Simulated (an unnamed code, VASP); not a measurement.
## HfTeSe in two plane-wave programs

Wanted: the spread between two codes on one cell, functional and k mesh. The cell is taken from a series of runs on this material, whose earlier steps may have relaxed, scaled, displaced or heated it; both programs get it as it stands.

Program: the unnamed code. Level of theory: plane waves, with VASP 6.6.1 beside it; PBEsol. Results are calculated unless marked as measured.

### Step 1. The starting structure

The cell holds 3 atoms: 1 Hf, 1 Se and 1 Te. Its edges and angles: a = 3.831 Å, b = 3.802 Å, c = 30.000 Å, α = 90.0°, β = 90.0°, γ = 120.2°. Vacuum lies along c.

Coordinates:

```xyz
3
Lattice="3.8306 0.0000 0.0000 -1.9153 3.2846 0.0000 0.0000 0.0000 30.0000" Properties=species:S:1:pos:R:3
Hf    1.9153    3.2838   10.0940
Se    0.0000    2.1962   11.5663
Te    1.9153    1.0892    8.2397
```

### Step 2. VASP: zone-centre phonons, PBEsol

Second derivatives magnify differences that forces hide, and they need a tight electronic threshold.

Lines of VASP's logs that name or quote its potential files are left out.

The input, INCAR:

```
SYSTEM = HfTeSe
PREC = Accurate
ENCUT = 500
EDIFF = 1E-08
NELM = 120
ISMEAR = 1
SIGMA = 0.2
LREAL = .FALSE.
ALGO = Normal
GGA = PS
NBANDS = 17
LASPH = .TRUE.
LORBIT = 11
LWAVE = .FALSE.
LCHARG = .FALSE.
ISIF = 2
IBRION = 8
GGA_COMPAT = .FALSE.
NELMDL = -8
KPAR = 2
```

The input, POSCAR:

```
HfTeSe
1.0
    3.8306221352      0.0000000000      0.0000000000
   -1.9153110676      3.2845703776      0.0000000000
    0.0000000000      0.0000000000     30.0000000000
Hf Se Te
1 1 1
Direct
    0.9998785641      0.9997571281      0.3364672729
    0.3343170204      0.6686340408      0.3855423700
    0.6658044156      0.3316088311      0.2746570238
```

The input, KPOINTS:

```
Automatic mesh
0
Gamma
12 12 1
0 0 0
```

Potentials, in the order of the species: Hf_pv, Se and Te (PBE family, release 64).

Run with:

```console
$ mpirun -np 2 vasp_std
```

Numbers of over 12 decimals in the logs are rounded to 6 here.

What it wrote:

```text
[banner, memory and clock lines left out]
running    2 mpi-ranks, on    1 nodes
 distrk:  each k-point on    1 cores,    2 groups
 distr:  one band on    1 cores,    1 groups

 POSCAR found type information on POSCAR HfSeTe
 POSCAR found :  3 types and       3 ions
|                                                                             |
|               ----> ADVICE to this user running VASP <----                  |
|                                                                             |
|     You enforced a specific xc type in the INCAR file but a different       |
|     [... a line on the potential file left out ...]
|     I HOPE YOU KNOW WHAT YOU ARE DOING!                                     |
|                                                                             |

 LDA part: xc-table for (Slater+PW92), standard interpolation
 POSCAR, INCAR and KPOINTS ok, starting setup
 FFT: planning ... GRIDC
 FFT: planning ... GRID_SOFT
 FFT: planning ... GRID
 WAVECAR not read
 entering main loop
       N       E                     dE             d eps       ncg     rms          rms(c)
DAV:   1     0.102968299173E+03    0.10297E+03   -0.86364E+03  1806   0.869E+02
DAV:   2    -0.101186162186E+02   -0.11309E+03   -0.11091E+03  1948   0.157E+02
DAV:   3    -0.219040681507E+02   -0.11785E+02   -0.11732E+02  2113   0.504E+01
DAV:   4    -0.221336993232E+02   -0.22963E+00   -0.22939E+00  2347   0.833E+00
DAV:   5    -0.221362428835E+02   -0.25436E-02   -0.25429E-02  2266   0.741E-01
DAV:   6    -0.221362932453E+02   -0.50362E-04   -0.50360E-04  2348   0.872E-02
DAV:   7    -0.221362939283E+02   -0.68300E-06   -0.68251E-06  2243   0.982E-03
DAV:   8    -0.221362939453E+02   -0.16945E-07   -0.17090E-07  2348   0.131E-03    0.459E+01
DAV:   9    -0.211327155582E+02    0.10036E+01   -0.31074E+00  1642   0.785E+00    0.325E+01
DAV:  10    -0.210741932046E+02    0.58522E-01   -0.17399E+00  1948   0.683E+00    0.902E+00
DAV:  11    -0.210043172305E+02    0.69876E-01   -0.37166E-01  1863   0.309E+00    0.133E+00
DAV:  12    -0.210015972738E+02    0.27200E-02   -0.38430E-02  1942   0.100E+00    0.669E-01
DAV:  13    -0.210011496839E+02    0.44759E-03   -0.34781E-03  1861   0.322E-01    0.152E-01
DAV:  14    -0.210010056266E+02    0.14406E-03   -0.34234E-04  2073   0.900E-02    0.842E-02
[...]
DAV:  24    -0.210017274216E+02   -0.83012E-05   -0.26855E-07  1788   0.118E-03    0.610E-04
DAV:  25    -0.210017302114E+02   -0.27898E-05   -0.41311E-08  1800   0.521E-04    0.204E-04
DAV:  26    -0.210017318534E+02   -0.16420E-05   -0.25724E-08  1670   0.388E-04    0.157E-04
DAV:  27    -0.210017325523E+02   -0.69885E-06   -0.76270E-09  1563   0.237E-04    0.913E-05
DAV:  28    -0.210017327061E+02   -0.15388E-06   -0.20597E-10  1716   0.916E-05    0.796E-05
DAV:  29    -0.210017327460E+02   -0.39882E-07    0.68794E-10  1501   0.376E-05    0.361E-05
DAV:  30    -0.210017327710E+02   -0.24935E-07    0.68890E-10  1376   0.327E-05    0.130E-05
DAV:  31    -0.210017327718E+02   -0.79854E-09    0.80341E-10  1130   0.911E-06
   1 F= -.21001733E+02 E0= -.21000929E+02  d E =-.241081E-02
 Linear response reoptimize wavefunctions to high precision
DAV:   1    -0.210017327739E+02   -0.21496E-08    0.79024E-10  1351   0.685E-06
DAV:   2    -0.210017327739E+02    0.56389E-10    0.80237E-10   937   0.226E-06
 Linear response DOF=           9
 Linear response progress:
  Degree of freedom:   1/  9
       N       E                     dE             d eps       ncg     rms          rms(c)
RMM:   1    -0.216443934876E+00   -0.21644E+00    0.44512E+00  2697   0.131E+01
RMM:   2    -0.223726227545E+00   -0.72823E-02   -0.40745E-02  3830   0.128E+00    0.516E-01
RMM:   3    -0.223362447326E+00    0.36378E-03   -0.20965E-03  5486   0.218E-01    0.178E-01
RMM:   4    -0.223041180284E+00    0.32127E-03   -0.21404E-04  5474   0.703E-02    0.135E-01
RMM:   5    -0.222686560003E+00    0.35462E-03   -0.42544E-05  5276   0.419E-02    0.106E-02
RMM:   6    -0.222660836029E+00    0.25724E-04    0.59619E-06  5809   0.115E-02    0.647E-03
[...]
first order change of Fermi-energy   0.15894E+01
 force on displaced ion       1 direction 3 :   0.000  -0.171 -14.472
 Linear response progress:
  Degree of freedom:   4/  9
       N       E                     dE             d eps       ncg     rms          rms(c)
RMM:   1    -0.799019186134E-01   -0.79902E-01    0.90410E-02  6277   0.142E+00
RMM:   2    -0.805135401959E-01   -0.61162E-03   -0.28013E-03  4498   0.252E-01    0.388E-01
RMM:   3    -0.807100993267E-01   -0.19656E-03   -0.39874E-04  4501   0.954E-02    0.248E-01
RMM:   4    -0.812123997505E-01   -0.50230E-03   -0.26372E-04  4323   0.785E-02    0.301E-02
RMM:   5    -0.810603069464E-01    0.15209E-03   -0.24030E-05  4373   0.234E-02    0.178E-02
RMM:   6    -0.810474531456E-01    0.12854E-04   -0.35505E-06  4906   0.805E-03    0.617E-03
RMM:   7    -0.810624209229E-01   -0.14968E-04   -0.61015E-07  4423   0.362E-03    0.232E-03
RMM:   8    -0.810584130137E-01    0.40079E-05   -0.70615E-08  4878   0.113E-03    0.160E-03
RMM:   9    -0.810585141831E-01   -0.10117E-06   -0.11483E-08  5000   0.346E-04    0.109E-03
RMM:  10    -0.810573765778E-01    0.11376E-05   -0.11060E-08  4281   0.331E-04    0.470E-04
RMM:  11    -0.810570400547E-01    0.33652E-06   -0.61128E-09  4651   0.108E-04    0.203E-05
[...]
RMM:   2    -0.115789025978E+00    0.18355E-04   -0.21557E-03  2625   0.214E-01    0.392E-01
RMM:   3    -0.115655615339E+00    0.13341E-03   -0.46381E-04  2650   0.937E-02    0.247E-01
RMM:   4    -0.115764586231E+00   -0.10897E-03   -0.14519E-04  2650   0.486E-02    0.207E-02
RMM:   5    -0.115725534254E+00    0.39052E-04   -0.90281E-06  2551   0.127E-02    0.131E-02
RMM:   6    -0.115703919103E+00    0.21615E-04   -0.13012E-06  2687   0.479E-03    0.720E-03
RMM:   7    -0.115695590900E+00    0.83282E-05   -0.34120E-07  2752   0.234E-03    0.144E-03
RMM:   8    -0.115701329075E+00   -0.57382E-05   -0.71225E-08  2599   0.101E-03    0.119E-03
RMM:   9    -0.115701884297E+00   -0.55522E-06   -0.46780E-08  2653   0.666E-04    0.541E-04
RMM:  10    -0.115700458374E+00    0.14259E-05   -0.66572E-09  2434   0.301E-04    0.184E-04
RMM:  11    -0.115700232346E+00    0.22603E-06   -0.90608E-09  2759   0.235E-04    0.129E-04
RMM:  12    -0.115700300470E+00   -0.68124E-07   -0.36391E-09  2777   0.101E-04    0.127E-04
RMM:  13    -0.115700439547E+00   -0.13908E-06   -0.74528E-09  2861   0.151E-04    0.599E-05
RMM:  14    -0.115700423963E+00    0.15585E-07   -0.24600E-09  2779   0.399E-05    0.406E-05
RMM:  15    -0.115700478392E+00   -0.54430E-07   -0.29578E-09  2877   0.543E-05    0.176E-05
RMM:  16    -0.115700525130E+00   -0.46737E-07    0.64707E-09  2815   0.225E-05    0.132E-05
RMM:  17    -0.115700569939E+00   -0.44809E-07    0.21448E-08  2787   0.307E-05    0.102E-05
RMM:  18    -0.115700567038E+00    0.29012E-08    0.24043E-08  2706   0.179E-05    0.680E-06
 first order change of Fermi-energy  -0.88070E+00
 force on displaced ion       2 direction 3 :  -0.000  -0.083  -8.240
 Linear response progress:
  Degree of freedom:   7/  9
       N       E                     dE             d eps       ncg     rms          rms(c)
RMM:   1    -0.416747662684E-01   -0.41675E-01    0.35673E-02  6202   0.913E-01
RMM:   2    -0.426405337913E-01   -0.96577E-03   -0.17693E-03  4710   0.201E-01    0.250E-01
RMM:   3    -0.427346148013E-01   -0.94081E-04   -0.20455E-04  4428   0.715E-02    0.157E-01
RMM:   4    -0.429401174026E-01   -0.20550E-03   -0.77894E-05  4381   0.468E-02    0.104E-02
RMM:   5    -0.429141262671E-01    0.25991E-04   -0.45369E-06  4625   0.117E-02    0.632E-03
RMM:   6    -0.429006166966E-01    0.13510E-04   -0.78412E-07  4589   0.489E-03    0.227E-03
RMM:   7    -0.429019034159E-01   -0.12867E-05   -0.62519E-08  4816   0.146E-03    0.158E-03
RMM:   8    -0.429001593860E-01    0.17440E-05   -0.96590E-09  4564   0.566E-04    0.577E-04
RMM:   9    -0.429004605347E-01   -0.30115E-06   -0.34588E-08  4944   0.204E-04    0.276E-04
RMM:  10    -0.429004885805E-01   -0.28046E-07   -0.76197E-09  4889   0.755E-05    0.913E-05
RMM:  11    -0.429004720007E-01    0.16580E-07    0.28341E-08  4931   0.274E-05    0.215E-05
RMM:  12    -0.429004509772E-01    0.21023E-07    0.10981E-08  4950   0.137E-05    0.994E-06
RMM:  13    -0.429004426933E-01    0.82840E-08   -0.10067E-08  4693   0.105E-05    0.118E-06
 first order change of Fermi-energy  -0.76361E-03
 force on displaced ion       3 direction 1 :  -2.873  -0.001   0.000
 Linear response progress:
  Degree of freedom:   8/  9
       N       E                     dE             d eps       ncg     rms          rms(c)
RMM:   1    -0.414214049310E-01   -0.41421E-01    0.35278E-02  3585   0.910E-01
RMM:   2    -0.424271451854E-01   -0.10057E-02   -0.17495E-03  2728   0.200E-01    0.249E-01
RMM:   3    -0.425208948051E-01   -0.93750E-04   -0.19212E-04  2571   0.700E-02    0.156E-01
RMM:   4    -0.427243616621E-01   -0.20347E-03   -0.78116E-05  2520   0.464E-02    0.105E-02
RMM:   5    -0.426968671571E-01    0.27495E-04   -0.45340E-06  2679   0.118E-02    0.626E-03
RMM:   6    -0.426839081331E-01    0.12959E-04   -0.75503E-07  2650   0.476E-03    0.237E-03
RMM:   7    -0.426851198525E-01   -0.12117E-05   -0.70021E-08  2792   0.142E-03    0.158E-03
RMM:   8    -0.426833398825E-01    0.17800E-05   -0.14008E-08  2650   0.559E-04    0.582E-04
RMM:   9    -0.426835987339E-01   -0.25885E-06    0.36761E-08  2871   0.201E-04    0.279E-04
RMM:  10    -0.426836709963E-01   -0.72262E-07   -0.11403E-08  2813   0.771E-05    0.928E-05
RMM:  11    -0.426836279200E-01    0.43076E-07    0.93333E-09  2874   0.273E-05    0.100E-05
RMM:  12    -0.426836067899E-01    0.21130E-07    0.75724E-09  2841   0.136E-05    0.925E-06
RMM:  13    -0.426835976524E-01    0.91375E-08   -0.67869E-09  2659   0.114E-05    0.567E-06
 first order change of Fermi-energy   0.45485E-02
 force on displaced ion       3 direction 2 :  -0.000  -2.847  -0.059
 Linear response progress:
  Degree of freedom:   9/  9
       N       E                     dE             d eps       ncg     rms          rms(c)
RMM:   1    -0.792908083106E-01   -0.79291E-01    0.59365E-02  3523   0.970E-01
RMM:   2    -0.796383084308E-01   -0.34750E-03   -0.24372E-03  2779   0.239E-01    0.492E-01
RMM:   3    -0.795526528786E-01    0.85656E-04   -0.28750E-04  2512   0.848E-02    0.296E-01
RMM:   4    -0.796371934802E-01   -0.84541E-04   -0.10044E-04  2487   0.449E-02    0.498E-02
RMM:   5    -0.796158336187E-01    0.21360E-04   -0.16021E-05  2493   0.190E-02    0.130E-02
RMM:   6    -0.796058922688E-01    0.99413E-05   -0.14883E-06  2630   0.614E-03    0.761E-03
RMM:   7    -0.795981139919E-01    0.77783E-05   -0.55262E-07  2699   0.309E-03    0.290E-03
RMM:   8    -0.796027634761E-01   -0.46495E-05   -0.67155E-08  2625   0.128E-03    0.216E-03
RMM:   9    -0.796037748706E-01   -0.10114E-05    0.24172E-09  2828   0.445E-04    0.149E-03
RMM:  10    -0.796041235843E-01   -0.34871E-06   -0.10032E-08  2611   0.331E-04    0.550E-04
RMM:  11    -0.796054573874E-01   -0.13338E-05   -0.83460E-09  2596   0.243E-04    0.200E-04
RMM:  12    -0.796058845014E-01   -0.42711E-06    0.34103E-09  2733   0.153E-04    0.212E-04
RMM:  13    -0.796068128036E-01   -0.92830E-06   -0.26297E-08  2876   0.288E-04    0.906E-05
RMM:  14    -0.796069028723E-01   -0.90069E-07    0.36157E-09  2810   0.634E-05    0.431E-05
RMM:  15    -0.796070058946E-01   -0.10302E-06   -0.64762E-09  2900   0.750E-05    0.452E-05
RMM:  16    -0.796069899461E-01    0.15948E-07    0.57670E-09  2850   0.377E-05    0.352E-05
RMM:  17    -0.796069693648E-01    0.20581E-07   -0.41125E-09  2892   0.345E-05    0.856E-06
RMM:  18    -0.796069698809E-01   -0.51613E-09   -0.15081E-08  2703   0.158E-05    0.328E-06
 first order change of Fermi-energy  -0.70883E+00
 force on displaced ion       3 direction 3 :  -0.000  -0.070  -8.641
 Linear response finished
```

Parts of OUTCAR (step 2):

```text
ion  position               nearest neighbor table
   1  1.000  1.000  0.336-   2 2.64   2 2.65   2 2.65   3 2.87   3 2.88   3 2.88
   2  0.334  0.669  0.386-   1 2.64   1 2.65   1 2.65
   3  0.666  0.332  0.275-   1 2.87   1 2.88   1 2.88

  LATTYP: Found a base centered orthorhombic cell.
 ALAT       =     3.8306221352
 B/A-ratio  =     1.7149017897
 C/A-ratio  =     7.8316260234

 Subroutine GETGRP returns: Found  2 space group operations
 (whereof  2 operations were pure point group operations)

The static configuration has the point symmetry C_1h.

 Found     43 irreducible k-points:

   k-points           NKPTS =     43   k-points in BZ     NKDIM =     43   number of bands    NBANDS=     17

   dimension x,y,z NGX =    28 NGY =   28 NGZ =  224
   dimension x,y,z NGXF=    56 NGYF=   56 NGZF=  448

   ENCUT  =  500.0 eV  36.75 Ry    6.06 a.u.   6.98  6.93 54.70*2*pi/ulx,y,z

   NELECT =      22.0000    total number of electrons

 k-points in reciprocal lattice and weights: Automatic mesh
   0.00000000  0.00000000  0.00000000       0.007
   0.08333333 -0.00000000  0.00000000       0.028
   0.16666667 -0.00000000  0.00000000       0.028
   0.25000000 -0.00000000  0.00000000       0.028
   0.33333333 -0.00000000  0.00000000       0.028
   0.41666667  0.00000000  0.00000000       0.028
   0.50000000 -0.00000000  0.00000000       0.014
   0.00000000  0.08333333  0.00000000       0.014
   0.08333333  0.08333333  0.00000000       0.028
[...]
0.16666667  0.41666667  0.00000000       0.014
   0.00000000  0.50000000  0.00000000       0.007

 average (electrostatic) potential at core
       1 -45.8033       2 -60.8927       3 -96.4689

  Total       -0.4763031     -0.1380737     -0.0711374      0.0000000     -0.0006682      0.0000000
  in kB       -2.0217380     -0.5860737     -0.3019529      0.0000000     -0.0028363      0.0000000
  external PRESSURE =      -0.9699215 kB  Pullay stress =       0.0000000 kB

  energy-cutoff  :      500.00
  volume of cell :      377.46
      direct lattice vectors                 reciprocal lattice vectors
     3.830622135  0.000000000  0.000000000     0.261054201  0.152226910  0.000000000
    -1.915311068  3.284570378  0.000000000     0.000000000  0.304453820  0.000000000
     0.000000000  0.000000000 30.000000000     0.000000000  0.000000000  0.033333333

 POSITION                                       TOTAL-FORCE (eV/Angst)
 -----------------------------------------------------------------------------------
      1.91531      3.28377     10.09402         0.000000     -0.000396      0.015945
      0.00000      2.19618     11.56627         0.000000      0.000004     -0.028240
      1.91531      1.08919      8.23971         0.000000      0.000392      0.012295
 -----------------------------------------------------------------------------------
    total drift:                                0.000000     -0.000136     -0.000034

 Eigenvectors and eigenvalues of the dynamical matrix
 ----------------------------------------------------

   1 f  =    6.246170 THz    39.245842 2PiTHz  208.349793 cm-1    25.832070 meV
             X         Y         Z           dx          dy          dz
      1.915311  3.283773 10.094018    -0.000000   -0.012635   -0.683969
      0.000000  2.196176 11.566271    -0.000000    0.015857    0.673642
      1.915311  1.089193  8.239711     0.000000    0.002763    0.279238

   2 f  =    4.782155 THz    30.047167 2PiTHz  159.515525 cm-1    19.777396 meV
             X         Y         Z           dx          dy          dz
      1.915311  3.283773 10.094018     0.000000   -0.001937    0.261454
      0.000000  2.196176 11.566271    -0.000000    0.016265    0.583651
      1.915311  1.089193  8.239711     0.000000   -0.010052   -0.768520

   3 f  =    4.227995 THz    26.565273 2PiTHz  141.030717 cm-1    17.485573 meV
             X         Y         Z           dx          dy          dz
      1.915311  3.283773 10.094018     0.398548   -0.000000    0.000000
      0.000000  2.196176 11.566271    -0.888648    0.000000   -0.000000
      1.915311  1.089193  8.239711     0.226858   -0.000000    0.000000

   4 f  =    4.221209 THz    26.522641 2PiTHz  140.804392 cm-1    17.457512 meV
             X         Y         Z           dx          dy          dz
      1.915311  3.283773 10.094018    -0.000000   -0.391263    0.008068
      0.000000  2.196176 11.566271     0.000000    0.889207   -0.022617
      1.915311  1.089193  8.239711    -0.000000   -0.235745    0.008456

   5 f  =    2.723503 THz    17.112272 2PiTHz   90.846271 cm-1    11.263497 meV
             X         Y         Z           dx          dy          dz
      1.915311  3.283773 10.094018     0.613705   -0.000000   -0.000000
      0.000000  2.196176 11.566271     0.074585   -0.000000   -0.000000
      1.915311  1.089193  8.239711    -0.786005    0.000000   -0.000000

   6 f  =    2.695826 THz    16.938374 2PiTHz   89.923073 cm-1    11.149035 meV
             X         Y         Z           dx          dy          dz
      1.915311  3.283773 10.094018     0.000000    0.618149   -0.008188
      0.000000  2.196176 11.566271     0.000000    0.064351    0.001496
      1.915311  1.089193  8.239711    -0.000000   -0.783334    0.008400

   7 f/i=    0.000906 THz     0.005692 2PiTHz    0.030218 cm-1     0.003747 meV
             X         Y         Z           dx          dy          dz
      1.915311  3.283773 10.094018    -0.000000    0.089570   -0.675031
      0.000000  2.196176 11.566271    -0.000000    0.059603   -0.448917
      1.915311  1.089193  8.239711    -0.000000    0.075659   -0.570532

   8 f/i=    0.003076 THz     0.019328 2PiTHz    0.102608 cm-1     0.012722 meV
             X         Y         Z           dx          dy          dz
      1.915311  3.283773 10.094018     0.681561    0.000000   -0.000000
      0.000000  2.196176 11.566271     0.452485    0.000000   -0.000000
      1.915311  1.089193  8.239711     0.575093    0.000000   -0.000000

   9 f/i=    0.003871 THz     0.024323 2PiTHz    0.129125 cm-1     0.016010 meV
             X         Y         Z           dx          dy          dz
      1.915311  3.283773 10.094018     0.000000   -0.675736   -0.089599
      0.000000  2.196176 11.566271     0.000000   -0.448443   -0.059310
      1.915311  1.089193  8.239711     0.000000   -0.570070   -0.075856

 ELASTIC MODULI CONTR FROM IONIC RELAXATION (kBar)
 Direction    XX          YY          ZZ          XY          YZ          ZX
 --------------------------------------------------------------------------------
 XX         -90.6938    -57.5664   -128.7204      0.0000     44.8057     -0.0000
 YY         -57.5664    -96.5491   -132.8978      0.0000    -48.7836     -0.0000
 ZZ        -128.7204   -132.8978   -229.7355      0.0000     -1.4379     -0.0000
 XY           0.0000      0.0000      0.0000    -19.6472      0.0000     46.7476
 YZ          44.8057    -48.7836     -1.4379      0.0000   -127.9229     -0.0000
 ZX          -0.0000     -0.0000     -0.0000     46.7476     -0.0000   -112.4779
 --------------------------------------------------------------------------------
```

Harder data sets than Hf_pv exist (the GW ones), and pressures, volumes and forces can shift noticeably with them.

(Continued in part 2 of 2.)

[Lines on the potential files, build, host, timing and source positions are cut from VASP's logs without a mark.]

[Logs are printed without paths, hosts, clocks, repeated set-up lines and the standing remarks that a program may print on its own settings, such as how far it seeks lower states.]

[Hosts, paths, dates, database ids (printed as entryN), source tags and the programs' standing remarks are cut or masked in the printed files.]

[VASP runs that did not converge can be left out without a line of their own.]
